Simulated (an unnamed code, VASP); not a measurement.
# AlTlO2 (chalcopyrite type (invented)) in two plane-wave programs, part 3 of 3

Wanted: the spread between two codes on one cell, functional and k mesh. The cell is generated by rule, not measured, and may not be a known phase. The cell is taken from a series of runs on this material, whose earlier steps may have relaxed, scaled, displaced or heated it; both programs get it as it stands.

VASP 6.6.1 and the unnamed code.

So far: The structure; the unnamed code: zone-centre phonons, PBEsol; VASP: zone-centre phonons, PBEsol.

### 3. VASP: zone-centre phonons, PBEsol (continued)

Level of this step: PBEsol; plane waves and PAW (Tl_d, Al, O); invented cell (VASP).

Numbers of over 12 decimals in the logs are rounded to 6 here.

OUTCAR, selected parts (step 3):

```text
ion  position               nearest neighbor table
   1  0.000  0.000  0.000-   6 2.84   7 2.84   5 2.84   8 2.84   2 3.39   4 3.39   2 3.39   2 3.39
                             4 3.39   2 3.39   4 3.39   4 3.39
   2  0.750  0.250  0.500-   7 2.84   6 2.84   8 2.84   5 2.84   1 3.39   3 3.39   1 3.39   1 3.39
                             3 3.39   3 3.39   3 3.39   1 3.39
   3  0.500  0.500  0.000-   5 1.76   6 1.76   7 1.76   8 1.76   2 3.39   2 3.39   2 3.39   2 3.39

  LATTYP: Found a body centered tetragonal cell.
 ALAT       =     5.5231785588
 C/A-ratio  =     1.4241570941

 Subroutine GETGRP returns: Found  8 space group operations
 (whereof  4 operations were pure point group operations)

The static configuration has the point symmetry S_4 .
 The point group associated with its full space group is D_2d.

 Found     30 irreducible k-points:

   k-points           NKPTS =     30   k-points in BZ     NKDIM =     30   number of bands    NBANDS=     36

   dimension x,y,z NGX =    48 NGY =   48 NGZ =   48
   dimension x,y,z NGXF=    96 NGYF=   96 NGZF=   96

   ENCUT  =  600.0 eV  44.10 Ry    6.64 a.u.  11.07 11.07 11.07*2*pi/ulx,y,z

   NELECT =      56.0000    total number of electrons

 k-points in reciprocal lattice and weights: Automatic mesh
   0.00000000  0.00000000  0.00000000       0.005
   0.16666667 -0.00000000  0.00000000       0.037
   0.33333333  0.00000000  0.00000000       0.037
   0.50000000 -0.00000000  0.00000000       0.019
   0.16666667  0.16666667  0.00000000       0.037
   0.33333333  0.16666667 -0.00000000       0.074
   0.50000000  0.16666667  0.00000000       0.074
  -0.33333333  0.16666667 -0.00000000       0.074
  -0.16666667  0.16666667  0.00000000       0.019
[...]
-0.33333333 -0.33333333  0.33333333       0.009
   0.50000000  0.50000000  0.50000000       0.005

 average (electrostatic) potential at core
       1 -83.6340       2 -83.6340       3 -73.1595       4 -73.1595       5 -69.3231
       6 -69.3231       7 -69.3231       8 -69.3231

  Total       -0.0162010     -0.0162010     -0.0199042      0.0000000     -0.0000000      0.0000000
  in kB       -0.2163498     -0.2163498     -0.2658030      0.0000000     -0.0000000      0.0000000
  external PRESSURE =      -0.2328342 kB  Pullay stress =       0.0000000 kB

  energy-cutoff  :      600.00
  volume of cell :      119.98
      direct lattice vectors                 reciprocal lattice vectors
[...]
1 f  =   25.561649 THz   160.608580 2PiTHz  852.644846 cm-1   105.714440 meV
             X         Y         Z           dx          dy          dz
      0.000000  0.000000  0.000000     0.000000    0.000000   -0.000000
     -0.000000  2.761589  1.966468     0.000000    0.000000   -0.000000
      0.000000  0.000000  3.932937    -0.000000   -0.000000    0.000000
      2.761589 -0.000000  1.966468    -0.000000   -0.000000    0.000000
      3.247940  1.380795  0.983234    -0.000000    0.404098   -0.294457
     -0.486351  1.380795  4.916171    -0.000000   -0.404098   -0.294457
      1.380795  2.275238 -0.983234     0.404098   -0.000000    0.294457
      1.380795  0.486351  2.949703    -0.404098   -0.000000    0.294457

   2 f  =   25.386376 THz   159.507302 2PiTHz  846.798339 cm-1   104.989566 meV
             X         Y         Z           dx          dy          dz
      0.000000  0.000000  0.000000     0.001428    0.000059    0.000000
     -0.000000  2.761589  1.966468     0.000891    0.001117    0.000000
      0.000000  0.000000  3.932937    -0.257808   -0.250708    0.000000
      2.761589 -0.000000  1.966468    -0.354563   -0.060036    0.000000
      3.247940  1.380795  0.983234    -0.036668    0.218334   -0.166997
     -0.486351  1.380795  4.916171    -0.036668    0.218334    0.166997
      1.380795  2.275238 -0.983234     0.430264   -0.018607    0.329094
      1.380795  0.486351  2.949703     0.430264   -0.018607   -0.329094

   3 f  =   25.386376 THz   159.507302 2PiTHz  846.798339 cm-1   104.989566 meV
             X         Y         Z           dx          dy          dz
      0.000000  0.000000  0.000000    -0.000059    0.001428    0.000000
     -0.000000  2.761589  1.966468    -0.001117    0.000891    0.000000
      0.000000  0.000000  3.932937     0.250708   -0.257808   -0.000000
      2.761589 -0.000000  1.966468     0.060036   -0.354563   -0.000000
      3.247940  1.380795  0.983234     0.018607    0.430264   -0.329094
     -0.486351  1.380795  4.916171     0.018607    0.430264    0.329094
      1.380795  2.275238 -0.983234    -0.218334   -0.036668   -0.166997
      1.380795  0.486351  2.949703    -0.218334   -0.036668    0.166997

   4 f  =   24.908140 THz   156.502459 2PiTHz  830.846118 cm-1   103.011743 meV
             X         Y         Z           dx          dy          dz
      0.000000  0.000000  0.000000     0.000000   -0.000000    0.001432
     -0.000000  2.761589  1.966468     0.000000    0.000000    0.001432
      0.000000  0.000000  3.932937    -0.000000    0.000000   -0.355023
      2.761589 -0.000000  1.966468    -0.000000    0.000000   -0.355023
      3.247940  1.380795  0.983234    -0.000000   -0.367436    0.227967
     -0.486351  1.380795  4.916171    -0.000000    0.367436    0.227967
      1.380795  2.275238 -0.983234     0.367436    0.000000    0.227967
      1.380795  0.486351  2.949703    -0.367436   -0.000000    0.227967

   5 f  =   16.765814 THz   105.342716 2PiTHz  559.247355 cm-1    69.337804 meV
             X         Y         Z           dx          dy          dz
      0.000000  0.000000  0.000000    -0.013742    0.001681    0.000000
     -0.000000  2.761589  1.966468    -0.013733   -0.001760    0.000000
      0.000000  0.000000  3.932937     0.219065   -0.638162    0.000000
      2.761589 -0.000000  1.966468     0.215368    0.639419   -0.000000
      3.247940  1.380795  0.983234    -0.207921   -0.000072   -0.000077
     -0.486351  1.380795  4.916171    -0.207921   -0.000072    0.000077
      1.380795  2.275238 -0.983234    -0.025030   -0.000602    0.026652
      1.380795  0.486351  2.949703    -0.025030   -0.000602   -0.026652

   6 f  =   16.765814 THz   105.342716 2PiTHz  559.247355 cm-1    69.337804 meV
             X         Y         Z           dx          dy          dz
      0.000000  0.000000  0.000000    -0.001681   -0.013742   -0.000000
     -0.000000  2.761589  1.966468     0.001760   -0.013733    0.000000
      0.000000  0.000000  3.932937     0.638162    0.219065    0.000000
      2.761589 -0.000000  1.966468    -0.639419    0.215368   -0.000000
      3.247940  1.380795  0.983234     0.000602   -0.025030   -0.026652
     -0.486351  1.380795  4.916171     0.000602   -0.025030    0.026652
      1.380795  2.275238 -0.983234     0.000072   -0.207921   -0.000077
      1.380795  0.486351  2.949703     0.000072   -0.207921    0.000077

   7 f  =   16.310374 THz   102.481104 2PiTHz  544.055525 cm-1    67.454258 meV
             X         Y         Z           dx          dy          dz
      0.000000  0.000000  0.000000     0.000000    0.000000    0.000413
     -0.000000  2.761589  1.966468     0.000000    0.000000   -0.000413
      0.000000  0.000000  3.932937    -0.000000   -0.000000    0.674489
      2.761589 -0.000000  1.966468     0.000000   -0.000000   -0.674489
      3.247940  1.380795  0.983234    -0.150108    0.000000    0.000000
     -0.486351  1.380795  4.916171     0.150108    0.000000   -0.000000
      1.380795  2.275238 -0.983234    -0.000000   -0.150108    0.000000
      1.380795  0.486351  2.949703     0.000000    0.150108    0.000000

   8 f  =   10.700946 THz    67.236027 2PiTHz  356.945141 cm-1    44.255537 meV
             X         Y         Z           dx          dy          dz
      0.000000  0.000000  0.000000     0.002436   -0.023264   -0.000000
     -0.000000  2.761589  1.966468    -0.001818   -0.023320   -0.000000
      0.000000  0.000000  3.932937    -0.283464    0.360519    0.000000
      2.761589 -0.000000  1.966468     0.273811    0.367905   -0.000000
      3.247940  1.380795  0.983234     0.005852    0.052140   -0.302289
     -0.486351  1.380795  4.916171     0.005852    0.052140    0.302289
      1.380795  2.275238 -0.983234    -0.000691   -0.441564   -0.004006
      1.380795  0.486351  2.949703    -0.000691   -0.441564    0.004006

   9 f  =   10.700946 THz    67.236027 2PiTHz  356.945141 cm-1    44.255537 meV
             X         Y         Z           dx          dy          dz
      0.000000  0.000000  0.000000    -0.023264   -0.002436   -0.000000
     -0.000000  2.761589  1.966468    -0.023320    0.001818   -0.000000
      0.000000  0.000000  3.932937     0.360519    0.283464    0.000000
      2.761589 -0.000000  1.966468     0.367905   -0.273811    0.000000
      3.247940  1.380795  0.983234    -0.441564    0.000691   -0.004006
     -0.486351  1.380795  4.916171    -0.441564    0.000691    0.004006
      1.380795  2.275238 -0.983234     0.052140   -0.005852    0.302289
      1.380795  0.486351  2.949703     0.052140   -0.005852   -0.302289

  10 f  =   10.202892 THz    64.106661 2PiTHz  340.331845 cm-1    42.195752 meV
             X         Y         Z           dx          dy          dz
      0.000000  0.000000  0.000000    -0.000000    0.000000    0.012004
     -0.000000  2.761589  1.966468     0.000000    0.000000   -0.012004
      0.000000  0.000000  3.932937     0.000000   -0.000000    0.212247
      2.761589 -0.000000  1.966468    -0.000000   -0.000000   -0.212247
      3.247940  1.380795  0.983234     0.476868   -0.000000    0.000000
     -0.486351  1.380795  4.916171    -0.476868    0.000000   -0.000000
      1.380795  2.275238 -0.983234     0.000000    0.476868   -0.000000
      1.380795  0.486351  2.949703    -0.000000   -0.476868   -0.000000

  11 f  =   10.082289 THz    63.348893 2PiTHz  336.308976 cm-1    41.696980 meV
             X         Y         Z           dx          dy          dz
      0.000000  0.000000  0.000000    -0.000000   -0.000000    0.030611
     -0.000000  2.761589  1.966468    -0.000000   -0.000000    0.030611
      0.000000  0.000000  3.932937     0.000000    0.000000   -0.419607
      2.761589 -0.000000  1.966468     0.000000    0.000000   -0.419607
    [... 145 further lines ...]
      1.380795  2.275238 -0.983234     0.400065   -0.073467   -0.440841
      1.380795  0.486351  2.949703     0.400065   -0.073467    0.440841

 MACROSCOPIC STATIC DIELECTRIC TENSOR IONIC CONTRIBUTION
 ------------------------------------------------------
          20.749629     0.000000     0.000000
           0.000000    20.749629     0.000000
           0.000000     0.000000    25.162648
 ------------------------------------------------------

 ELASTIC MODULI CONTR FROM IONIC RELAXATION (kBar)
 Direction    XX          YY          ZZ          XY          YZ          ZX
 --------------------------------------------------------------------------------
 XX        -384.1900    -89.2621   -221.9341     -0.0000      0.0000     -0.0000
 YY         -89.2621   -384.1900   -221.9341     -0.0000      0.0000     -0.0000
 ZZ        -221.9341   -221.9341   -208.0664     -0.0000      0.0000     -0.0000
 XY          -0.0000     -0.0000     -0.0000   -262.1080      0.0000      0.0000
 YZ           0.0000      0.0000      0.0000      0.0000   -354.8808      0.0000
 ZX          -0.0000     -0.0000     -0.0000      0.0000      0.0000   -344.3774
 --------------------------------------------------------------------------------

 PIEZOELECTRIC TENSOR IONIC CONTR  for field in x, y, z        (C/m^2)
          XX          YY          ZZ          XY          YZ          ZX
  --------------------------------------------------------------------------------
  x     0.00000     0.00000     0.00000    -0.00000    -1.84053     0.00000
  y    -0.00000    -0.00000    -0.00000    -0.00000    -0.00000    -1.77354
  z    -0.00000     0.00000    -0.00000    -0.87223     0.00000     0.00000
```

With imaginary modes the cell is no minimum, so the ionic parts of its dielectric, piezoelectric and elastic tensors have no meaning.

### 4. Comparison

Known differences besides the potentials themselves: fixed occupations in the unnamed code, narrow Gaussian smearing in VASP; VASP's response is taken on the typed mesh, the unnamed code refines its own for the field response alone; the cutoff is 420 eV in the unnamed code and 600 eV in VASP; the unnamed code makes its cores anew for this functional, VASP keeps those of its PBE data sets. Total energies have different zeros and are not compared.

The two programs side by side:

```
                                                   quantity  unnamed  VASP  difference
                                                      ε∞ xx    5.45   5.43     +0.26 %
                                                      ε∞ yy    5.45   5.43     +0.26 %
                                                      ε∞ zz    5.28   5.27     +0.24 %
              Born charge of Tl1 (mean of the diagonal) (e)    2.03   2.02        0.00
              Born charge of Al3 (mean of the diagonal) (e)    2.68   2.66       +0.02
               Born charge of O5 (mean of the diagonal) (e)   -2.35  -2.34       -0.01
optical mode 1 to 2 (imaginary, printed as negative) (cm⁻¹)   -72.1  -72.2        +0.2
                                      optical mode 3 (cm⁻¹)    56.5   56.9     -0.74 %
                                 optical mode 4 to 5 (cm⁻¹)    60.0   60.4     -0.58 %
                                      optical mode 6 (cm⁻¹)    60.3   61.3     -1.56 %
                                 optical mode 7 to 8 (cm⁻¹)    80.5   81.1     -0.73 %
                                      optical mode 9 (cm⁻¹)   273.7  274.6     -0.32 %
                                     optical mode 10 (cm⁻¹)   274.2  275.1     -0.33 %
                                     optical mode 11 (cm⁻¹)   334.9  336.3     -0.41 %
                                     optical mode 12 (cm⁻¹)   339.9  340.3     -0.14 %
                               optical mode 13 to 14 (cm⁻¹)   356.1  356.9     -0.22 %
                                     optical mode 15 (cm⁻¹)   540.2  544.1     -0.70 %
                               optical mode 16 to 17 (cm⁻¹)   555.5  559.2     -0.66 %
                                     optical mode 18 (cm⁻¹)   819.0  830.8     -1.43 %
                               optical mode 19 to 20 (cm⁻¹)   834.9  846.8     -1.41 %
                                     optical mode 21 (cm⁻¹)   844.6  852.6     -0.94 %
```

Modes are paired by rising frequency, not by their patterns, so a pair may set unlike modes beside each other; they are those without the splitting of longitudinal modes.

### 5. Outcome

| Item | Value |
| --- | --- |
| r.m.s. difference of the optical zone-centre modes, each program's sorted by frequency (zone-centre phonons, PBEsol) | 5.1 cm⁻¹ |
| difference in optical mode 6 (zone-centre phonons, PBEsol) | -1.6 % |

In words: The r.m.s. difference of the optical zone-centre modes, each program's sorted by frequency is 5.1 cm⁻¹ (zone-centre phonons, PBEsol). Among the rows given in per cent, the largest difference of the zone-centre phonons, PBEsol pair is in optical mode 6, -1.6 %. Such differences can come from data sets, numerical settings and the points named under the comparisons, not from the functional's error against experiment.

Run times and hardware (PBEsol, AlTlO2, 8 atoms, k-mesh 6×6×6), on shared hosts:

| program | run | cutoff | hardware | wall time |
| --- | --- | --- | --- | --- |
| VASP | DFPT phonons and dielectric response | 600 eV | 2 MPI ranks of Intel Xeon Platinum 8488C (Sapphire Rapids) | not given |
| unnamed code | DFPT phonons | 420 eV | 4 threads of Arm Neoverse V2 | 2.5 min |

[Lines on the potential files, build, host, timing and source positions are cut from VASP's logs without a mark.]

[Logs are printed without paths, hosts, clocks, repeated set-up lines and the standing remarks that a program may print on its own settings, such as how far it seeks lower states.]

[Hosts, paths, dates, database ids (printed as entryN), source tags and the programs' standing remarks are cut or masked in the printed files.]

[VASP runs that did not converge can be left out without a line of their own.]
